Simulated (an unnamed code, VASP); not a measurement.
# PtS2: VASP beside the unnamed code, part 2 of 2

Aim: how closely do two programs agree when they are given the same cell, functional and k mesh? The cell is taken from a series of runs on this material, whose earlier steps may have relaxed, scaled, displaced or heated it; both programs get it as it stands.

VASP 6.6.1 and the unnamed code.

So far: Set-up; VASP: zone-centre phonons, PBE, pair 1.

**3. The unnamed code: zone-centre phonons, PBE, pair 1**

Level of this step: the unnamed code beside VASP: Kohn-Sham DFT, plane waves, PBE (unnamed code).

The unnamed code runs on its PAW soft_1 files.

The same cell, functional, mesh and smearing now go to the unnamed code, which takes its cutoff from its data sets.

Contents of input.yaml:

```yaml
crystal:
  lattice:
    - [3.485238871, 0.0, 0.0]
    - [-1.7426194355, 3.1692206705, 0.0]
    - [0.0, 0.0, 30.0]
  atoms:
    - { symbol: Pt, position: [0.3502158635, 0.700431727, 0.3333333333] }
    - { symbol: S, position: [0.6582254016, 0.3164508032, 0.3776878767] }
    - { symbol: S, position: [0.6582254016, 0.3164508032, 0.2889787899] }
  periodic: [true, true, false]
kpoints:
  mp_grid: { grid: [15, 15, 1] }
hamiltonian:
  xc: pbe
  pseudopotentials: { kind: paw, paw: { folder: soft_1 } }
scf:
  occupations: { method: methfessel_paxton, width: 0.2 }
output:
  eigenvalues: true
phonons:
  method: dfpt
```

On the command line:

```
dft run input.yaml --threads 4 --pin off --max-ram 16384MiB --backend cpu --events-out ev --progress --plain --runs-dir out
```

Numbers of over 12 decimals in the logs are rounded to 6 here.

Output:

```text
zone centre: on kpoints.mp_grid the ground state, and the responses unless they are solved on pairs of k-points, stand on 64 of the mesh's 225 k-points, reduced under 2 symmetry operations, with k and −k counted as one. Each operation leaves every solved displacement unchanged or reverses it
Engine: dft, aarch64-unknown-linux-gnu
Pseudopotentials: kind: paw
Pseudopotential: Pt, paw, valence charge 18, recommended cutoff 420 eV (normal), soft_1/Pt.paw
Pseudopotential: S, paw, valence charge 6, recommended cutoff 420 eV (normal), soft_1/S.paw
Functional definition: PBE
  parameter kappa = 0.804
  parameter beta = 0.066725
  exchange = pbe_x(kappa = kappa, mu = beta*pi^2/3)
  correlation = pbe_c(beta = beta)
Crystal: 3 atoms, lattice volume = 331.365 Å³
Basis set: ecut = 420 eV, 6423 PW (Γ), exchange–correlation on 60×60×432 points (8 copies of the dense FFT grid, shifted against one another)
Bands: 19, of which v1, the nominal top of the filled ones, is band 15 counted from 1 (14 counted from 0)
Symmetry: 4 space group operations
k-points: 64 of 225 (irreducible under 2 space group operations, time reversal used)
Non-local potential: Pt, projectors of the file, l = 0: 3, l = 1: 2, l = 2: 2, l = 3: 1
Non-local potential: S, projectors of the file, l = 0: 2, l = 1: 2, l = 2: 1
PAW form: soft (Blöchl's): semilocal exchange-correlation on the pseudo side does not see the compensation charge
PAW one-centre angular grid: Pt, 590 points (default); XC on 64 Gauss nodes
PAW one-centre angular grid: S, 110 points (default); XC on 64 Gauss nodes
Initial density: superposition of atomic densities (neutral atoms: chi_scale 0, normalization atom)
Initial wavefunctions: pseudopotential atomic-orbital guess
Functional: x = pbe(κ = 0.804, μ = 0.219515), c = pbe(β = 0.066725)
SCF iter   1: F=—  HF=-14329.144416 eV  |F-HF|=—  |Δ(HF+E_count)|=         —  Δρ=3.71e-2  dr2=6.24e0  ethr=3.10e-3  ⟨swp⟩=15.7  Hψ=11786  notcnv=0
preconditioner: auto → LDOS  [metal: Δε(μ)=0.025 eV  Ē_g=8.495 eV  σ=0.200 eV  W_gap=0.11  n_scr=16 (ndim 8)  ℏωp=9.6 eV  f_vac=0.782  D(μ)=2.30/eV (n_scr^D=10)  β→1.0]
SCF iter   2: F=—  HF=-14328.330374 eV  |F-HF|=—  |Δ(HF+E_count)|=   8.14e-1  S|Δr|=    0.00e0  Δρ=1.53e-2  dr2=4.78e-1  ethr=3.10e-3  ⟨swp⟩=3.9  Hψ=3616  notcnv=0
SCF iter   3: F=—  HF=-14328.177915 eV  |F-HF|=—  |Δ(HF+E_count)|=   1.52e-1  S|Δr|=    0.00e0  Δρ=5.63e-3  dr2=1.60e-1  ethr=1.59e-3  ⟨swp⟩=2.9  Hψ=3363  notcnv=0
SCF iter   4: F=—  HF=-14328.151404 eV  |F-HF|=—  |Δ(HF+E_count)|=   2.65e-2  S|Δr|=    0.00e0  Δρ=2.09e-3  dr2=2.51e-2  ethr=5.32e-4  ⟨swp⟩=3.2  Hψ=2511  notcnv=0
SCF iter   5: F=—  HF=-14328.146899 eV  |F-HF|=—  |Δ(HF+E_count)|=   4.50e-3  S|Δr|=    0.00e0  Δρ=3.65e-4  dr2=7.59e-4  ethr=8.36e-5  ⟨swp⟩=2.7  Hψ=2231  notcnv=0
SCF iter   6: F=—  HF=-14328.146935 eV  |F-HF|=—  |Δ(HF+E_count)|=   3.55e-5  S|Δr|=    0.00e0  Δρ=4.76e-5  dr2=6.42e-6  ethr=2.53e-6  ⟨swp⟩=3.3  Hψ=2913  notcnv=0
SCF iter   7: F=—  HF=-14328.146948 eV  |F-HF|=—  |Δ(HF+E_count)|=   1.32e-5  S|Δr|=    0.00e0  Δρ=1.22e-5  dr2=4.80e-7  ethr=2.14e-8  ⟨swp⟩=4.3  Hψ=3274  notcnv=0
SCF iter   8: F=—  HF=-14328.146935 eV  |F-HF|=—  |Δ(HF+E_count)|=   1.28e-5  S|Δr|=    0.00e0  Δρ=3.58e-6  dr2=4.52e-8  ethr=1.60e-9  ⟨swp⟩=3.3  Hψ=2680  notcnv=0
SCF iter   9: F=—  HF=-14328.146935 eV  |F-HF|=—  |Δ(HF+E_count)|=   1.42e-7  S|Δr|=    0.00e0  Δρ=7.61e-7  dr2=2.30e-9  ethr=1.51e-10  ⟨swp⟩=3.4  Hψ=2764  notcnv=0
SCF iter  10: F=—  HF=-14328.146935 eV  |F-HF|=—  |Δ(HF+E_count)|=   9.10e-9  S|Δr|=    0.00e0  Δρ=2.28e-7  dr2=1.98e-10  ethr=7.67e-12  ⟨swp⟩=3.6  Hψ=2966  notcnv=0
SCF iter  11: F=—  HF=-14328.146935 eV  |F-HF|=—  |Δ(HF+E_count)|=   2.12e-9  S|Δr|=    0.00e0  Δρ=7.04e-8  dr2=3.05e-11  ethr=1.00e-12  ⟨swp⟩=3.1  Hψ=2611  notcnv=0
SCF iter  12: F=-14328.146935 eV  HF=-14328.146935 eV  |F-HF|=1.02e-10  |Δ(HF+E_count)|=  8.00e-10  S|Δr|=    0.00e0  Δρ=1.94e-8  dr2=2.30e-12  ethr=1.00e-12  ⟨swp⟩=16.8  Hψ=10874  notcnv=0
SCF 1 converged in 12 iterations: F = -14328.146935 eV  dr2 = 2.30e-12
  greatest PAW one-centre occupation: 1.000 electrons in one spin orbital (limit 2), on the Pt atom at site 0 (counted from 0), in its partial waves of l = 0
DFPT response loops at Γ: preconditioner auto → none (partly filled bands, converged f_vac=0.785); β = 0.50; Broyden in place of MSR1
SCF converged after 12 iterations
Stability not checked: this state was not tested for a lower state beside it, because cold or Methfessel-Paxton smearing, or corrected tetrahedra, fill the levels in a way that the test cannot read (fill_not_monotonic; see scf.lower_state_search)
Free energy (F): -14328.146935 eV
Harris-Foulkes:  -14328.146935 eV  (|F-HF|=1.02e-10)
Internal energy: -14328.145855 eV  (E = F + TS)
E sigma→0 (E₀):  -14328.146665 eV
Entropy (-TS):   -0.001080 eV (-0.360 meV/atom)
Fermi energy:    -5.164119 eV
--- Per-component energies (eV) ---
  E_band       = -793.439729
  E_kinetic    = 802.934255
  E_local      = -49477.337841  (includes V_loc(G=0)·N_el)
  E_nonlocal   = 272.862635
  E_hartree    = 24188.667431
  E_xc         = -407.058735
  E_vxc        = -432.702826  (∫ρ·V_xc dr)
  E_paw        = -10700.601594  (= ΣΔE_a)
  E_vpaw       = -336.532138  (= ΣTr[D̂ρ^β])
  E_aug_tail   = 0.001117  (compensation charges beyond the density's cutoff)
  E_ewald      = 20992.386878
  E_smearing   = -0.001080  (= −TS)
  E_closure    = 0.000000  (closes the sum)
  Σ components = -14328.146935   (vs F -14328.146935, Δ=0.00e0)
--- Band table (eV; the first three rows and the last of 64) ---
  k-point 0: bands = [... 11 lower, -7.2840, -6.2633, -5.2808, -5.0286, -4.3176, -4.0995, -2.3399, -0.4653]
  k-point 1: bands = [... 11 lower, -7.3800, -6.2350, -5.2075, -5.1394, -4.4526, -4.2129, -2.1283, -0.4087]
  k-point 2: bands = [... 11 lower, -7.6515, -6.2118, -5.3951, -5.0104, -4.7165, -4.5243, -1.6046, -0.2525]
  k-point 63: bands = [... 11 lower, -8.5237, -7.6198, -6.9473, -5.9782, -4.5145, -3.8050, -0.4594, 1.2215]
--- Phonons (Γ-DFPT): 6 representative perturbations + reference, on 64 of 225 k-points (Σ response iterations 35) ---
  k mesh reduced under 2 symmetry operations, with k and −k counted as one. Each operation leaves every solved displacement unchanged or reverses it
  ASR residual: 5.592e-5 → 0.000e0 eV/Å²; symmetrization residual: 6.238e-6 eV/Å²
  ASR residual per site (eV/Å²): 5.59e-5 1.01e-5 1.01e-5
  Γ frequencies (cm⁻¹): -116.70 -40.68 0.00 0.00 0.00 125.76 208.82 213.21 295.72
  non-analytic LO–TO correction: not included (Born effective charges unavailable; polar crystals: no LO–TO splitting at Γ)
```

It took 1.9 min on 4 threads of Arm Neoverse V1, shared host; peak memory 1.7 GiB.

**4. Differences**

Known differences besides the potentials themselves: the unnamed code cuts the interaction across the vacuum, VASP repeats the sheet without a dipole correction; the data sets hold 30 valence electrons in the unnamed code (on its PAW soft_1 files) and 22 in VASP; the cutoff is 420 eV in the unnamed code and 500 eV in VASP. Total energies have different zeros and are not compared.

Both answers:

```
                                              quantity  unnamed  VASP  difference
optical mode 1 (imaginary, printed as negative) (cm⁻¹)  -116.7  -92.2       -24.5
optical mode 2 (imaginary, printed as negative) (cm⁻¹)   -40.7  -49.1        +8.4
                                 optical mode 3 (cm⁻¹)   125.8  127.7     -1.54 %
                                 optical mode 4 (cm⁻¹)   208.8  208.3     +0.24 %
                                 optical mode 5 (cm⁻¹)   213.2  214.5     -0.62 %
                                 optical mode 6 (cm⁻¹)   295.7  293.9     +0.60 %
```

Modes are paired by rising frequency, not by their patterns, so a pair may set unlike modes beside each other; they are those without the splitting of longitudinal modes. Where the cell holds vacuum, a pressure given here is an average over it and none of the material.

**5. What the set-up changes**

Further runs change the set-up of one program: the unnamed code's method, potentials or start, or VASP's data sets, cutoff or form of LDA. The table gives the unnamed code less VASP for each quantity, since a change that brings one quantity closer may part another.

| run | optical mode 1 (imaginary, printed as negative) (cm⁻¹) | optical mode 2 (imaginary, printed as negative) (cm⁻¹) | optical mode 3 (%) | optical mode 4 (%) | optical mode 5 (%) | optical mode 6 (%) |
| --- | --- | --- | --- | --- | --- | --- |
| as above | -25 | 8.4 | -1.5 | 0.24 | -0.62 | 0.60 |
| VASP with the data sets Pt_sv_GW and S | -21 | 3.3 | -1.7 | 0.051 | -0.42 | 0.68 |

**6. VASP: zone-centre phonons, PBE, pair 2**

Second derivatives magnify differences that forces hide, and they need a tight electronic threshold.

Contents of INCAR:

```
SYSTEM = PtS2
PREC = Accurate
ENCUT = 500
EDIFF = 1E-08
NELM = 120
ISMEAR = 1
SIGMA = 0.2
LREAL = .FALSE.
ALGO = Normal
GGA = PE
NBANDS = 17
LASPH = .TRUE.
LORBIT = 11
LWAVE = .FALSE.
LCHARG = .FALSE.
ISIF = 2
IBRION = 8
GGA_COMPAT = .FALSE.
NELMDL = -8
KPAR = 2
```

Contents of POSCAR:

```
PtS2
1.0
    3.5897960371      0.0000000000      0.0000000000
   -1.7948980185      3.1088545625      0.0000000000
    0.0000000000      0.0000000000     30.0000000000
Pt S
1 2
Direct
    0.3333333333      0.6666666667      0.3333333333
    0.6666666666      0.3333333334      0.3773634706
    0.6666666666      0.3333333334      0.2893031959
```

Contents of KPOINTS:

```
Automatic mesh
0
Gamma
15 15 1
0 0 0
```

The projector-augmented-wave data sets are Pt and S (PBE family, release 64).

On the command line:

```
mpirun -np 2 vasp_std
```

Output:

```text
[... set-up lines as in an earlier step ...]
 entering main loop
       N       E                     dE             d eps       ncg     rms          rms(c)
DAV:   1     0.174085533037E+03    0.17409E+03   -0.67007E+03   918   0.878E+02
DAV:   2     0.661665315841E+01   -0.16747E+03   -0.15833E+03  1509   0.161E+02
DAV:   3    -0.141558550044E+02   -0.20773E+02   -0.20478E+02  1162   0.720E+01
DAV:   4    -0.145792601276E+02   -0.42341E+00   -0.42021E+00  1253   0.122E+01
[...]
DAV:  28    -0.136250125845E+02   -0.59433E-07   -0.23004E-10   953   0.866E-05    0.842E-05
DAV:  29    -0.136250126056E+02   -0.21107E-07    0.10323E-10   959   0.411E-05    0.499E-05
DAV:  30    -0.136250126128E+02   -0.72125E-08    0.21367E-10   945   0.282E-05
   1 F= -.13625013E+02 E0= -.13623882E+02  d E =-.339293E-02
 Linear response reoptimize wavefunctions to high precision
DAV:   1    -0.136250126176E+02   -0.47175E-08    0.23790E-10   799   0.153E-05
DAV:   2    -0.136250126176E+02   -0.20009E-10    0.27035E-10   967   0.426E-06
 Linear response DOF=           4
 Linear response progress:
[...]
RMM:   9    -0.976465355299E-01   -0.25786E-06    0.37656E-07  7120   0.207E-04    0.113E-04
RMM:  10    -0.976464695561E-01    0.65974E-07    0.71321E-08  6992   0.109E-04    0.468E-05
RMM:  11    -0.976464666541E-01    0.29019E-08    0.32113E-08  7021   0.612E-05    0.124E-05
 first order change of Fermi-energy  -0.17257E-03
 force on displaced ion       2 direction 1 :   0.095  -0.007   0.004
 Linear response progress:
  Degree of freedom:   4/  4
       N       E                     dE             d eps       ncg     rms          rms(c)
RMM:   1    -0.141363143368E+00   -0.14136E+00    0.29909E-04  2068   0.195E+00
RMM:   2    -0.139816384045E+00    0.15468E-02   -0.26451E-03  1538   0.320E-01    0.315E-01
RMM:   3    -0.139788906679E+00    0.27477E-04   -0.11011E-03  1640   0.156E-01    0.183E-01
RMM:   4    -0.139851875445E+00   -0.62969E-04   -0.15083E-03  1689   0.159E-01    0.168E-01
[...]
RMM:  17    -0.139335169857E+00    0.23818E-07    0.65994E-08  1732   0.382E-05    0.243E-06
RMM:  18    -0.139335152085E+00    0.17771E-07    0.22128E-08  1705   0.361E-05    0.128E-06
RMM:  19    -0.139335146018E+00    0.60675E-08    0.23107E-08  1655   0.280E-05    0.622E-07
 first order change of Fermi-energy  -0.13780E+01
 force on displaced ion       2 direction 3 :  -0.000   0.000  -5.010
 Linear response finished
```

From OUTCAR (step 6):

```text
  Total       -1.1947684     -1.1947684     -0.1497526     -0.0000000     -0.0000000      0.0000000
  in kB       -5.7174564     -5.7174564     -0.7166275     -0.0000000     -0.0000000      0.0000000
  external PRESSURE =      -4.0505135 kB  Pullay stress =       0.0000000 kB

 POSITION                                       TOTAL-FORCE (eV/Angst)
 -----------------------------------------------------------------------------------
     -0.00000      2.07257     10.00000        -0.000000      0.000000     -0.000000
      1.79490      1.03628     11.32090         0.000000     -0.000000     -0.046195
      1.79490      1.03628      8.67910         0.000000     -0.000000      0.046195
 -----------------------------------------------------------------------------------
    total drift:                                0.000000     -0.000000      0.000017

[... 2 further parts left out ...]
```

**7. The unnamed code: zone-centre phonons, PBE, pair 2**

The same cell, functional, mesh and smearing now go to the unnamed code, which takes its cutoff from its data sets.

The cell is taken from a series of runs on this material, whose earlier steps may have relaxed, scaled, displaced or heated it; both programs get it as it stands.

input.yaml, the sections that differ from step 3:

```yaml
crystal:
  lattice:
    - [3.5897960371, 0.0, 0.0]
    - [-1.7948980185, 3.1088545625, 0.0]
    - [0.0, 0.0, 30.0]
  atoms:
    - { symbol: Pt, position: [0.3333333333, 0.6666666667, 0.3333333333] }
    - { symbol: S, position: [0.6666666667, 0.3333333333, 0.3773634707] }
    - { symbol: S, position: [0.6666666667, 0.3333333333, 0.289303196] }
  periodic: [true, true, false]
# kpoints, hamiltonian, scf, output, phonons: as in step 3
```

On the command line:

```
dft run input.yaml --threads 4 --pin off --max-ram 16384MiB --backend cpu --events-out ev --progress --plain --runs-dir out
```

Output:

```text
[...]
Crystal: 3 atoms, lattice volume = 334.805 Å³
Basis set: ecut = 420 eV, 6443 PW (Γ), exchange–correlation on 48×48×432 points (8 copies of the dense FFT grid, shifted against one another)
Bands: 19, of which v1, the nominal top of the filled ones, is band 15 counted from 1 (14 counted from 0)
Symmetry: 12 space group operations
k-points: 64 of 225 (irreducible under 2 space group operations, time reversal used)
[...]
k-point 2: bands = [... 11 lower, -7.5159, -6.1815, -5.1887, -5.0246, -4.8418, -4.6836, -1.7461, -0.2606]
  k-point 63: bands = [... 11 lower, -8.6704, -7.4274, -7.4163, -5.9732, -4.6275, -3.7688, -0.3292, 1.3369]
[...]
ASR residual: 5.776e-5 → 0.000e0 eV/Å²; symmetrization residual: 1.905e-5 eV/Å²
  ASR residual per site (eV/Å²): 5.78e-5 3.00e-5 3.00e-5
  Γ frequencies (cm⁻¹): -146.39 -146.39 0.00 0.00 0.00 66.58 123.27 123.27 287.04
[...]
[key lines of the parts left out:]
SCF converged after 11 iterations
Free energy (F): -14328.114044 eV
Fermi energy:    -5.082482 eV
```

The job ended after 75 s (4 threads of Arm Neoverse V1, shared host; peak memory 1.6 GiB).

**8. Differences**

What differs besides the data sets and the points named for the pairs above, as far as they apply: the data sets hold 30 valence electrons in the unnamed code (on its PAW soft_1 files) and 22 in VASP. Total energies have different zeros and are not compared.

The two programs side by side:

```csv
quantity,unnamed code,VASP,difference
"optical mode 1 to 2 (imaginary, printed as negative) (cm⁻¹)",-146.4,-150.7,+4.3
optical mode 3 (cm⁻¹),66.6,72.1,-7.68 %
optical mode 4 to 5 (cm⁻¹),123.3,124.5,-0.96 %
optical mode 6 (cm⁻¹),287.0,284.7,+0.82 %
```

Modes are paired by rising frequency, not by their patterns, so a pair may set unlike modes beside each other; they are those without the splitting of longitudinal modes. Where the cell holds vacuum, a pressure given here is an average over it and none of the material.

**9. Outcome**

```
r.m.s. difference of the optical zone-centre modes, each program's sorted by frequency (zone-centre phonons, PBE, pair 1) : 11 cm⁻¹
difference in optical mode 3 (zone-centre phonons, PBE, pair 1)                                                           : -1.5 %
r.m.s. difference of the optical zone-centre modes, each program's sorted by frequency (zone-centre phonons, PBE, pair 2) : 3.6 cm⁻¹
difference in optical mode 3 (zone-centre phonons, PBE, pair 2)                                                           : -7.7 %
```

In words: The r.m.s. difference of the optical zone-centre modes, each program's sorted by frequency is 11 cm⁻¹ (zone-centre phonons, PBE, pair 1). The data sets hold unlike numbers of valence electrons (30 in the unnamed code and 22 in VASP), so part of the differences may come from the potentials. Among the rows given in per cent, the largest difference of the zone-centre phonons, PBE, pair 1 pair is in optical mode 3, -1.5 %. Zone-centre phonons, PBE, pair 1, VASP with the data sets Pt_sv_GW and S: the difference in optical mode 2 (imaginary, printed as negative) goes from 8.4 to 3.3 cm⁻¹; the difference in optical mode 4 goes from 0.24 to 0.051 %; the difference in optical mode 5 goes from -0.62 to -0.42 %. Among the rows given in per cent, the largest difference of the zone-centre phonons, PBE, pair 2 pair is in optical mode 3, -7.7 %. Such differences can come from data sets, numerical settings and the points named under the comparisons, not from the functional's error against experiment.

[Lines on the potential files, build, host, timing and source positions are cut from VASP's logs without a mark.]

[Logs are printed without paths, hosts, clocks, repeated set-up lines and the standing remarks that a program may print on its own settings, such as how far it seeks lower states.]

[Hosts, paths, dates, database ids (printed as entryN), source tags and the programs' standing remarks are cut or masked in the printed files.]

[VASP runs that did not converge can be left out without a line of their own.]
